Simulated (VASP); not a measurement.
All values below come from PBEsol GGA, VASP's PBE PAW potentials (set 64) (plane waves; VASP 6.6.1).

Input for VASP

### INCAR
```
# general
SYSTEM =Cu3Au
PREC   =Accurate
ENCUT  =500
LREAL  =.FALSE.
LASPH  =.TRUE.

# electronic loop
EDIFF  =1E-6
NELM   =100
ALGO   =Normal
LMAXMIX=6

# smearing
ISMEAR =1
SIGMA  =0.1

# functional
GGA    =PS

# ions
IBRION =2
NSW    =40
ISIF   =3
EDIFFG =-0.02
PSTRESS=300

# output
LWAVE  =.FALSE.
LCHARG =.FALSE.
```

File KPOINTS:
```
K-points
0
gamma
  9 9 9
```

**POSCAR**
```
Cu3Au
1.0
  3.5614976130   0.0000000000   0.0000000000
  0.0000000000   3.5614976130   0.0000000000
  0.0000000000   0.0000000000   3.5614976130
Cu Au
3 1
Cartesian
  0.0000000000   1.7807488065   1.7807488065
  1.7807488065   0.0000000000   1.7807488065
  1.7807488065   1.7807488065   0.0000000000
  0.0000000000   0.0000000000   0.0000000000
```

POTCAR, in this order: Cu Au (PBE.64 set). Program: vasp_std.

### Question
What will the output report for the number of irreducible k-points (NKPTS), largest plane-wave count, number of space-group operations, FFT grid (NGX, NGY, NGZ)?

### Answer

```json
{
 "number of irreducible k-points (NKPTS)": "35",
 "largest_plane_wave_count": "1189",
 "number_of_space_group_operations": "48",
 "FFT grid (NGX, NGY, NGZ)": "28 × 28 × 28"
}
```

The compound is Cu3Au in the L1_2 structure. It was relaxed first under an external pressure of 30 GPa.
